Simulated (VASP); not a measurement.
# TaSnBr (Pmmm) in VASP: single point with PBE

Aim: the single point of TaSnBr with PBE.

Program: VASP 6.6.1. These are calculated values, not measurements. Logs are shortened: lines on timing, memory, paths and dates and some standing lists are left out, and cuts for length are marked.

### 1 The cell of the first run

Symmetry: Pmmm, No. 47, orthorhombic system. Conventional cell: a = 4.138 Å, b = 4.181 Å, c = 4.268 Å, α = 90.00°, β = 90.00°, γ = 90.00°. Ta (site symmetry mmm) has 4 Br at 2.94 Å as nearest neighbours. Around Sn (site symmetry mmm) lie 2 Br at 2.13 Å. Br (site symmetry mmm) has 2 Sn at 2.13 Å as nearest neighbours.

The cell was built by a generator and needn't be a form met in nature.

### 2 Single point, PBE, collinear spin, typed start (species swapped into the ErCoC type (Pmmm, No. 47))

The input, INCAR:

```
SYSTEM = TaSnBr
PREC = Accurate
ENCUT = 520
EDIFF = 1E-6
ISMEAR = 0
SIGMA = 0.1
LREAL = .False.
LASPH = .True.
NELM = 150
ALGO = Normal
ISIF = 2
LWAVE = .False.
LCHARG = .True.
ISPIN = 2
MAGMOM = 1 0 0
LORBIT = 11
LMAXMIX = 4
GGA = PE
LELF = .True.
LVHAR = .True.
NBANDS = 27
```

The input, KPOINTS:

```
regular mesh
0
Gamma
  4 4 4
  0 0 0
```

The input, POSCAR:

```
TaSnBr
1.0
    4.1380376800      0.0000000000      0.0000000000
    0.0000000000      4.1810947500      0.0000000000
    0.0000000000      0.0000000000      4.2683327500
Ta Sn Br
1 1 1
Direct
    0.0000000000      0.0000000000      0.0000000000
    0.5000000000      0.5000000000      0.5000000000
    0.5000000000      0.5000000000      0.0000000000
```

Potentials or basis: VASP PAW PBE potentials, release 64 (Ta_pv, Sn_d, Br).

Command:

```
$ cat potpaw_PBE.64/Ta_pv/POTCAR potpaw_PBE.64/Sn_d/POTCAR potpaw_PBE.64/Br/POTCAR > POTCAR
$ mpirun -np 1 vasp_std > vasp.out
```

OUTCAR:

```text
SYSTEM = TaSnBr
   PREC = Accurate
   ENCUT = 520
   EDIFF = 1E-6
   ISMEAR = 0
   LREAL = .False.
   LASPH = .True.
   NELM = 150
   ISIF = 2
   ISPIN = 2
   LORBIT = 11
   GGA = PE

 ion  position               nearest neighbor table
   1  0.000  0.000  0.000-   3 2.94   3 2.94   3 2.94   3 2.94   2 3.63   2 3.63   2 3.63   2 3.63
                             2 3.63   2 3.63   2 3.63   2 3.63
   2  0.500  0.500  0.500-   3 2.13   3 2.13   1 3.63   1 3.63   1 3.63   1 3.63   1 3.63   1 3.63
                             1 3.63   1 3.63
   3  0.500  0.500  0.000-   2 2.13   2 2.13   1 2.94   1 2.94   1 2.94   1 2.94

  LATTYP: Found a simple orthorhombic cell.
 ALAT       =     4.1380376800
 B/A-ratio  =     1.0104051904
 C/A-ratio  =     1.0314871637

  Lattice vectors:

 A1 = (   4.1380376800,   0.0000000000,   0.0000000000)
 A2 = (   0.0000000000,   4.1810947500,   0.0000000000)
 A3 = (   0.0000000000,   0.0000000000,   4.2683327500)

Analysis of symmetry for initial positions (statically):
=====================================================================
 Subroutine PRICEL returns:
 Original cell was already a primitive cell.

 Routine SETGRP: Setting up the symmetry group for a
 simple orthorhombic supercell.

 Subroutine GETGRP returns: Found  8 space group operations
 (whereof  8 operations were pure point group operations)
 out of a pool of  8 trial point group operations.

The static configuration has the point symmetry D_2h.

Analysis of symmetry for dynamics (positions and initial velocities):
=====================================================================
 Subroutine PRICEL returns:
 Original cell was already a primitive cell.

 Routine SETGRP: Setting up the symmetry group for a
 simple orthorhombic supercell.

 Subroutine GETGRP returns: Found  8 space group operations
 (whereof  8 operations were pure point group operations)
 out of a pool of  8 trial point group operations.

The dynamic configuration has the point symmetry D_2h.

Analysis of structural, dynamic, and magnetic symmetry:
=====================================================================
 Subroutine PRICEL returns:
 Original cell was already a primitive cell.

 Routine SETGRP: Setting up the symmetry group for a
 simple orthorhombic supercell.

 Subroutine GETGRP returns: Found  8 space group operations
 (whereof  8 operations were pure point group operations)
 out of a pool of  8 trial point group operations.

The overall configuration has the point symmetry D_2h.

 Subroutine INISYM returns: Found  8 space group operations
 (whereof  8 operations are pure point group operations),
 and found     1 'primitive' translations

----------------------------------------------------------------------------------------

                                     Primitive cell

  volume of cell :      73.8487

  direct lattice vectors                    reciprocal lattice vectors
     4.138037680  0.000000000  0.000000000     0.241660438  0.000000000  0.000000000
     0.000000000  4.181094750  0.000000000     0.000000000  0.239171810  0.000000000
     0.000000000  0.000000000  4.268332750     0.000000000  0.000000000  0.234283515

  length of vectors
     4.138037680  4.181094750  4.268332750     0.241660438  0.239171810  0.234283515

  position of ions in fractional coordinates (direct lattice)
     0.000000000  0.000000000  0.000000000
     0.500000000  0.500000000  0.500000000
     0.500000000  0.500000000  0.000000000

  ion indices of the primitive-cell ions
   primitive index   ion index
                 1           1
                 2           2
                 3           3

----------------------------------------------------------------------------------------

 KPOINTS: regular mesh

Automatic generation of k-mesh.
 Grid dimensions read from file:
 generate k-points for:    4    4    4

 Generating k-lattice:

  Cartesian coordinates                     Fractional coordinates (reciprocal lattice)
     0.060415110  0.000000000  0.000000000     0.250000000  0.000000000  0.000000000
     0.000000000  0.059792953  0.000000000     0.000000000  0.250000000  0.000000000
     0.000000000  0.000000000  0.058570879     0.000000000  0.000000000  0.250000000

  Length of vectors
     0.060415110  0.059792953  0.058570879

  Shift w.r.t. Gamma in fractional coordinates (k-lattice)
     0.000000000  0.000000000  0.000000000

 Subroutine IBZKPT returns following result:
 ===========================================

 Found     27 irreducible k-points:

 Following reciprocal coordinates:
            Coordinates               Weight
  0.000000  0.000000  0.000000      1.000000
  0.250000  0.000000  0.000000      2.000000
  0.500000  0.000000  0.000000      1.000000
  0.000000  0.250000  0.000000      2.000000
  0.250000  0.250000  0.000000      4.000000
  0.500000  0.250000  0.000000      2.000000
[... 16 lines left out ...]
  0.250000  0.250000  0.500000      4.000000
  0.500000  0.250000  0.500000      2.000000
 [... further k-points ...]
   k-points           NKPTS =     27   k-points in BZ     NKDIM =     27   number of bands    NBANDS=     27
   number of dos      NEDOS =    301   number of ions     NIONS =      3
   total plane-waves  NPLWV =  32768
   dimension x,y,z NGX =    32 NGY =   32 NGZ =   32
   dimension x,y,z NGXF=    64 NGYF=   64 NGZF=   64
   ions per type =               1   1   1
   NGX,Y,Z   is equivalent  to a cutoff of  12.86, 12.72, 12.46 a.u.
   NGXF,Y,Z  is equivalent  to a cutoff of  25.71, 25.45, 24.93 a.u.
 SYSTEM =  TaSnBr
   PREC   = accura    normal or accurate (medium, high low for compatibility)
   ISTART =      0    job   : 0-new  1-cont  2-samecut
   ICHARG =      2    charge: 1-file 2-atom 10-const
   ISPIN  =      2    spin polarized calculation?
   LNONCOLLINEAR =      F non collinear calculations
   LSORBIT =      F    spin-orbit coupling
   LASPH  =      T    aspherical Exc in radial PAW
   ENCUT  =  520.0 eV  38.22 Ry    6.18 a.u.   7.69  7.77  7.94*2*pi/ulx,y,z
   NELM   =    150;   NELMIN=  2; NELMDL= -5     # of ELM steps
   EDIFF  = 0.1E-05   stopping-criterion for ELM
   LREAL  =      F    real-space projection
   EDIFFG = 0.1E-04   stopping-criterion for IOM
   NSW    =      0    number of steps for IOM
   IBRION =     -1    ionic relax: 0-MD 1-quasi-New 2-CG
   NFREE  =      0    steps in history (QN), initial steepest desc. (CG)
   ISIF   =      2    stress and relaxation
   ISYM   =      2    0-nonsym 1-usesym 2-fastsym
   POTIM  = 0.5000    time-step for ionic-motion
   TEBEG  =    0.0;   TEEND  =   0.0 temperature during run
   PSTRESS=    0.0 pullay stress
   NELECT =      32.0000    total number of electrons
   NUPDOWN=      -1.0000    fix difference up-down
   EMIN   =  10.00;   EMAX   =-10.00  energy-range for DOS
   EFERMI =   0.00;   METHOD = LEGACY
   ISMEAR =     0;   SIGMA  =   0.10  broadening in eV -4-tet -1-fermi 0-gaus
   EFERMI_NEDOS =   21; number of points for ismear=-14 and -15
   IALGO  =     38    algorithm
   IMIX   =      4    mixing-type and parameters
     AMIX     =   0.40;   BMIX     =  1.00
     AMIX_MAG =   1.60;   BMIX_MAG =  1.00
  volume/ion in A,a.u.               =      24.62       166.12
  Fermi-wavevector in a.u.,A,eV,Ry     =   1.238827  2.341043 20.880749  1.534692
  Thomas-Fermi vector in A             =   2.373336
   LORBIT       =     11    0 simple, 1 ext, 2 COOP (PROOUT), +10 PAW based schemes
   GGA     = PE    functional components
   LHFCALC =     F    Hartree Fock is set to
   AEXX    =    0.0000 exact exchange contribution
   IVDW    =     0    specifies the selected vdW correction
   LEPSILON=     F    determine dielectric tensor
   LRPA    =     F    only Hartree local field effects (RPA)
 spin polarized calculation
 Gauss-broadening in eV      SIGMA  =   0.10
  energy-cutoff  :      520.00
  volume of cell :       73.85
 maximum number of plane-waves:      2008
 NGX is ok and might be reduce to    32
   NGX = 15   NGY = 15   NGZ = 15

 number of electron      31.9999997 magnetization       1.2742072

 Free energy of the ion-electron system (eV)
  ---------------------------------------------------
  ext. energy  EPLUGINS =         0.00000000
  ---------------------------------------------------
  free energy    TOTEN  =        -6.90861311 eV

  energy without entropy =       -6.88725960  energy(sigma->0) =       -6.89793635

 E-fermi :   6.5340     XC(G=0): -10.3639

 val. band max:        6.5301404001   @ k =   0.0000   0.0000   0.0000
 cond. band min:       6.5482611633   @ k =   0.2500   0.2500   0.0000
 fundamental gap:      0.0181207631
 Fermi energy:         6.5339721251

 spin component 1

 k-point     1 :       0.0000    0.0000    0.0000
  band No.  band energies     occupation
      1     -29.2363      1.00000
      2     -29.2321      1.00000
      3     -29.0834      1.00000
      4     -17.4322      1.00000
      5     -15.9247      1.00000
      6     -15.9224      1.00000
[... 19 lines left out ...]
     26      15.4345      0.00000
     27      15.5086      0.00000

 k-point     2 :       0.2500    0.0000    0.0000
  band No.  band energies     occupation
      1     -29.2411      1.00000
      2     -29.2351      1.00000
      3     -29.0829      1.00000
      4     -17.4218      1.00000
      5     -15.9273      1.00000
      6     -15.9221      1.00000
[... 19 lines left out ...]
     26      14.7232      0.00000
     27      15.3889      0.00000

 k-point     3 :       0.5000    0.0000    0.0000
  band No.  band energies     occupation
      1     -29.2502      1.00000
      2     -29.2340      1.00000
      3     -29.0823      1.00000
      4     -17.4115      1.00000
      5     -15.9298      1.00000
      6     -15.9217      1.00000
[... 594 lines left out ...]
      1     -29.2423      1.00000
      2     -29.2389      1.00000
      3     -29.0902      1.00000
      4     -16.7261      1.00000
      5     -15.9627      1.00000
      6     -15.9595      1.00000
[... 19 lines left out ...]
     26      14.5643      0.00000
     27      17.3467      0.00000

 k-point    24 :       0.5000    0.2500    0.5000
  band No.  band energies     occupation
      1     -29.2475      1.00000
      2     -29.2407      1.00000
      3     -29.0895      1.00000
      4     -16.7252      1.00000
      5     -15.9662      1.00000
      6     -15.9592      1.00000
[... 19 lines left out ...]
     26      16.0451      0.00000
     27      16.4038      0.00000

 [... further k-points ...]

 spin component 2

 k-point     1 :       0.0000    0.0000    0.0000
  band No.  band energies     occupation
      1     -28.7143      1.00000
      2     -28.7112      1.00000
      3     -28.4658      1.00000
      4     -17.4148      1.00000
      5     -15.9306      1.00000
      6     -15.9292      1.00000
[... 19 lines left out ...]
     26      15.8767      0.00000
     27      15.9416      0.00000

 k-point     2 :       0.2500    0.0000    0.0000
  band No.  band energies     occupation
      1     -28.7233      1.00000
      2     -28.7101      1.00000
      3     -28.4652      1.00000
      4     -17.4049      1.00000
      5     -15.9331      1.00000
      6     -15.9289      1.00000
[... 19 lines left out ...]
     26      14.9758      0.00000
     27      15.6898      0.00000

 k-point     3 :       0.5000    0.0000    0.0000
  band No.  band energies     occupation
      1     -28.7323      1.00000
      2     -28.7089      1.00000
      3     -28.4647      1.00000
      4     -17.3951      1.00000
      5     -15.9356      1.00000
      6     -15.9286      1.00000
[... 594 lines left out ...]
      1     -28.7211      1.00000
      2     -28.7170      1.00000
      3     -28.4726      1.00000
      4     -16.7169      1.00000
      5     -15.9684      1.00000
      6     -15.9661      1.00000
[... 19 lines left out ...]
     26      14.5816      0.00000
     27      17.4461      0.00000

 k-point    24 :       0.5000    0.2500    0.5000
  band No.  band energies     occupation
      1     -28.7295      1.00000
      2     -28.7155      1.00000
      3     -28.4720      1.00000
      4     -16.7159      1.00000
      5     -15.9718      1.00000
      6     -15.9659      1.00000
[... 19 lines left out ...]
     26      16.0736      0.00000
     27      16.5593      0.00000

 [... further k-points ...]

------------------------ aborting loop because EDIFF is reached ----------------------------------------

  FORCE on cell =-STRESS in cart. coord.  units (eV):
  Direction    XX          YY          ZZ          XY          YZ          ZX
  --------------------------------------------------------------------------------------
  -------------------------------------------------------------------------------------
  Total       -3.7830504     -3.1286747     48.0060296     -0.0000000      0.0000000      0.0000000
  in kB      -82.0748290    -67.8778817   1041.5104972     -0.0000000      0.0000000      0.0000000
  external PRESSURE =     297.1859288 kB  Pullay stress =       0.0000000 kB

 VOLUME and BASIS-vectors are now :
 -----------------------------------------------------------------------------
  energy-cutoff  :      520.00
  volume of cell :       73.85
      direct lattice vectors                 reciprocal lattice vectors
     4.138037680  0.000000000  0.000000000     0.241660438  0.000000000  0.000000000
     0.000000000  4.181094750  0.000000000     0.000000000  0.239171810  0.000000000
     0.000000000  0.000000000  4.268332750     0.000000000  0.000000000  0.234283515

 POSITION                                       TOTAL-FORCE (eV/Angst)
 -----------------------------------------------------------------------------------
      0.00000      0.00000      0.00000         0.000000      0.000000      0.000000
      2.06902      2.09055      2.13417         0.000000      0.000000      0.000000
      2.06902      2.09055      0.00000         0.000000      0.000000      0.000000
 -----------------------------------------------------------------------------------
    total drift:                                0.000000     -0.000000     -0.000000

  FREE ENERGIE OF THE ION-ELECTRON SYSTEM (eV)
  ---------------------------------------------------
  free  energy   TOTEN  =        -6.9086131053 eV

  energy  without entropy=       -6.8872596003  energy(sigma->0) =       -6.89793635

 total charge

# of ion       s       p       d       tot
------------------------------------------
    1        0.330   5.981   2.252   8.564
    2        1.320   1.292  10.198  12.810
    3        1.681   3.259   0.268   5.208
--------------------------------------------------
tot          3.331  10.532  12.718  26.582

 magnetization (x)

# of ion       s       p       d       tot
------------------------------------------
    1        0.048   0.007   0.870   0.925
    2        0.006  -0.046   0.006  -0.033
    3        0.007   0.015   0.011   0.034
--------------------------------------------------
tot          0.062  -0.024   0.888   0.926
```

It took 2.7 min on 1 thread of AMD EPYC 7R13 (Zen 3), shared host; peak memory 0.23 GiB.

Results:

- Free energy: -6.9086 eV
- Pressure: 29.7 GPa
- Band gap on the k mesh: none (metal or under the smearing width)
- Net moment: 1.27 μB per cell
- Site moments: Ta +0.93; Sn -0.03; Br +0.03 μB
- Valence electrons inside the program's atomic spheres: Ta 8.56; Sn 12.81; Br 5.21

Stress tensor (GPa, compression positive):
```
 -8.21   0.00   0.00
  0.00  -6.79   0.00
  0.00   0.00 104.15
```

Caveat: the k mesh is coarse (spacing up to 0.38 Å⁻¹), so the values aren't converged; the pressure on the cell as given is tens of GPa.
